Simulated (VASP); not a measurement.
# Zn3Sb2 (P1) in VASP: single point with r2SCAN

Aim: the single point of Zn3Sb2 with r2SCAN.

All numbers are computed with VASP 6.6.1; they aren't measurements. Logs are shortened: lines on timing, memory, paths and dates and some standing lists are left out, and cuts for length are marked.

### Step 1. Starting point

The typed cell holds 5 atoms: a = 4.573 Å, b = 4.574 Å, c = 7.230 Å, α = 89.99°, β = 89.99°, γ = 120.01°.

The cell was built by a generator and needn't be a form met in nature.

### Step 2. Single point, r2SCAN

POSCAR reads:

```
Zn3Sb2
1.0
    4.5730231200     -0.0007709000      0.0002666200
   -2.2871786100      3.9607993200      0.0004573500
    0.0004214000      0.0010784600      7.2297532600
Zn Sb
3 2
Direct
    0.3584000000      0.7057320000      0.6393130000
    0.6747370000      0.3319170000      0.3849940000
    0.9949570000      0.0121130000      0.0168440000
    0.2987780000      0.6621980000      0.2238450000
    0.6649420000      0.3496100000      0.7654330000
```

INCAR.step1 reads:

```
PREC = Accurate ; ENCUT = 520
ISMEAR = -5 ; SIGMA = 0.0126
LREAL = F ; LASPH = T
NELM = 100 ; GGA = PE
ALGO = Normal ; EDIFF = 1E-4
LWAVE = T ; LCHARG = F
```

INCAR.step2 reads:

```
PREC = Accurate ; ENCUT = 520
EDIFF = 1E-7 ; ISMEAR = -1
SIGMA = 0.0126 ; LREAL = F
LASPH = T ; NELM = 100
ALGO = Normal ; ISIF = 2
LWAVE = F ; LCHARG = F
METAGGA = R2SCAN ; LMIXTAU = T
LORBIT = 11 ; ISTART = 1
```

KPOINTS reads:

```
regular mesh
0
Gamma
  5 5 3
```

Potentials or basis: VASP PAW PBE potentials, release 64 (Zn, Sb).

Started as:

```bash
$ cat potpaw_PBE.64/Zn/POTCAR potpaw_PBE.64/Sb/POTCAR > POTCAR
$ cp INCAR.step1 INCAR
$ mpirun -np 1 vasp_std > vasp.out
$ cp INCAR.step2 INCAR
$ mpirun -np 1 vasp_std > vasp.out
```

OUTCAR:

```text
PREC = Accurate
   ENCUT = 520
   EDIFF = 1E-7
   ISMEAR = -1
   LREAL = F
   LASPH = T
   NELM = 100
   ISIF = 2
   METAGGA = R2SCAN
   LORBIT = 11
   ISTART = 1

 ion  position               nearest neighbor table
   1  0.358  0.706  0.639-   5 2.71   5 2.78   5 2.89   4 3.01
   2  0.675  0.332  0.385-   4 2.73   5 2.75   4 2.90   4 3.03
   3  0.995  0.012  0.017-   4 2.98   4 2.99   4 3.14   5 3.19   5 3.21   5 3.22
   4  0.299  0.662  0.224-   2 2.73   2 2.90   3 2.98   3 2.99   1 3.01   2 3.03   3 3.14
   5  0.665  0.350  0.765-   1 2.71   2 2.75   1 2.78   1 2.89   3 3.19   3 3.21   3 3.22

  LATTYP: Found a triclinic cell.
 ALAT       =     4.5724075426
 B/A-ratio  =     2.3455112869
 C/A-ratio  =     1.0002918877
 COS(alpha) =     0.0000200582
 COS(beta)  =     0.5000113294
 COS(gamma) =     0.6396658301

  Lattice vectors:

 A1 = (  -2.2858445100,  -3.9600284200,  -0.0007239700)
 A2 = (  -6.8592890300,  -3.9603359800,  -7.2307438500)
 A3 = (   2.2871786100,  -3.9607993200,  -0.0004573500)

Analysis of symmetry for initial positions (statically):
=====================================================================
 Subroutine PRICEL returns:
 Original cell was already a primitive cell.

 Routine SETGRP: Setting up the symmetry group for a
 triclinic supercell.

 Subroutine GETGRP returns: Found  1 space group operations
 (whereof  1 operations were pure point group operations)
 out of a pool of  2 trial point group operations.

The static configuration has the point symmetry C_1 .

Analysis of symmetry for dynamics (positions and initial velocities):
=====================================================================
 Subroutine PRICEL returns:
 Original cell was already a primitive cell.

 Routine SETGRP: Setting up the symmetry group for a
 triclinic supercell.

 Subroutine GETGRP returns: Found  1 space group operations
 (whereof  1 operations were pure point group operations)
 out of a pool of  2 trial point group operations.

The dynamic configuration has the point symmetry C_1 .

 Subroutine INISYM returns: Found  1 space group operations
 (whereof  1 operations are pure point group operations),
 and found     1 'primitive' translations

----------------------------------------------------------------------------------------

                                     Primitive cell

  volume of cell :     130.9385

[... 105 lines left out ...]
   NELECT =      46.0000    total number of electrons
   NUPDOWN=      -1.0000    fix difference up-down
   EMIN   =  10.00;   EMAX   =-10.00  energy-range for DOS
   EFERMI =   0.00;   METHOD = LEGACY
   ISMEAR =    -1;   SIGMA  =   0.01  broadening in eV -4-tet -1-fermi 0-gaus
   EFERMI_NEDOS =   21; number of points for ismear=-14 and -15
   IALGO  =     38    algorithm
   IMIX   =      4    mixing-type and parameters
     AMIX     =   0.40;   BMIX     =  1.00
     AMIX_MAG =   1.60;   BMIX_MAG =  1.00
  volume/ion in A,a.u.               =      26.19       176.72
  Fermi-wavevector in a.u.,A,eV,Ry     =   1.155150  2.182917 18.155220  1.334371
  Thomas-Fermi vector in A             =   2.291781
   LORBIT       =     11    0 simple, 1 ext, 2 COOP (PROOUT), +10 PAW based schemes
   METAGGA = R2SCAN    functional components
   LHFCALC =     F    Hartree Fock is set to
   AEXX    =    0.0000 exact exchange contribution
   IVDW    =     0    specifies the selected vdW correction
   LEPSILON=     F    determine dielectric tensor
   LRPA    =     F    only Hartree local field effects (RPA)
 non-spin polarized calculation
  energy-cutoff  :      520.00
  volume of cell :      130.94
 maximum number of plane-waves:      3555
 NGX is ok and might be reduce to    36
   NGX = 17   NGY = 17   NGZ = 27

 number of electron      46.0000016 magnetization

 Free energy of the ion-electron system (eV)
  ---------------------------------------------------
  ext. energy  EPLUGINS =         0.00000000
  ---------------------------------------------------
  free energy    TOTEN  =       -77.28813703 eV

  energy without entropy =      -77.28707215  energy(sigma->0) =      -77.28760459

 E-fermi :   3.2128     XC(G=0):  -9.9608

 val. band max:        3.2024110156   @ k =   0.0000   0.0000   0.0000
 cond. band min:       3.2368191755   @ k =   0.4000   0.4000   0.0000
 fundamental gap:      0.0344081599
 Fermi energy:         3.2128283194

 k-point     1 :       0.0000    0.0000    0.0000
  band No.  band energies     occupation
      1      -7.6601      2.00000
      2      -6.3633      2.00000
      3      -4.2981      2.00000
      4      -4.2907      2.00000
      5      -4.2666      2.00000
      6      -4.2513      2.00000
[... 709 lines left out ...]
     26       6.4032      0.00000
     27       6.9435      0.00000

 [... further k-points ...]

------------------------ aborting loop because EDIFF is reached ----------------------------------------

  FORCE on cell =-STRESS in cart. coord.  units (eV):
  Direction    XX          YY          ZZ          XY          YZ          ZX
  --------------------------------------------------------------------------------------
  -------------------------------------------------------------------------------------
  Total       -5.8308120     -5.5576234     -2.6536791      0.1893450      0.2284730     -0.3789763
  in kB      -71.3464221    -68.0036584    -32.4706931      2.3168455      2.7956189     -4.6371935
  external PRESSURE =     -57.2735912 kB  Pullay stress =       0.0000000 kB

 VOLUME and BASIS-vectors are now :
 -----------------------------------------------------------------------------
  energy-cutoff  :      520.00
  volume of cell :      130.94
      direct lattice vectors                 reciprocal lattice vectors
     4.573023120 -0.000770900  0.000266620     0.218695016  0.126286271 -0.000031585
    -2.287178610  3.960799320  0.000457350     0.000042567  0.252498876 -0.000037668
     0.000421400  0.001078460  7.229753260    -0.000008068 -0.000020630  0.138317310

 POSITION                                       TOTAL-FORCE (eV/Angst)
 -----------------------------------------------------------------------------------
      0.02511      2.79568      4.62249        -0.125887     -0.255765     -0.201141
      2.32660      1.31455      2.78374        -0.164200     -0.037664     -0.009332
      4.52226      0.04723      0.12205         0.082177      0.018704      0.148523
     -0.14815      2.62284      1.61873         0.044557      0.037733      0.140221
      2.24150      1.38505      5.53423         0.163353      0.236992     -0.078271
 -----------------------------------------------------------------------------------
    total drift:                               -0.006256      0.007681     -0.002510

  FREE ENERGIE OF THE ION-ELECTRON SYSTEM (eV)
  ---------------------------------------------------
  free  energy   TOTEN  =       -77.2881370279 eV

  energy  without entropy=      -77.2870721491  energy(sigma->0) =      -77.28760459

 total charge

# of ion       s       p       d       tot
------------------------------------------
    1        0.566   0.323   9.756  10.644
    2        0.571   0.319   9.755  10.645
    3        0.570   0.214   9.764  10.547
    4        1.134   1.238   0.021   2.393
    5        1.133   1.258   0.023   2.415
--------------------------------------------------
tot          3.973   3.351  29.319  36.643
```

Run time: 3.7 min. Hardware: 1 thread of Intel Xeon 6975P-C (Granite Rapids), shared host; peak memory 0.34 GiB.

What came out:

| Property | Result |
| --- | --- |
| Free energy | -77.2881 eV |
| Pressure | -5.7 GPa |
| Largest force | 0.349 eV/Å |
| Band gap on the k mesh | none (metal or under the smearing width) |
| Valence electrons inside the program's atomic spheres | Zn 10.64, 10.55; Sb 2.39, 2.42 |

Forces on the atoms (eV/Å):
```
Zn  -0.126 -0.256 -0.201
Zn  -0.164 -0.038 -0.009
Zn   0.082  0.019  0.149
Sb   0.045  0.038  0.140
Sb   0.163  0.237 -0.078
```

Stress tensor (GPa, compression positive):
```
-7.13  0.23 -0.46
 0.23 -6.80  0.28
-0.46  0.28 -3.25
```

Caveat: the PAW data sets were made with another functional, which shifts forces and pressure a little; tetrahedron occupations give inexact forces and stress in metals. Spin-orbit coupling is left out, which matters for the levels of Sb.
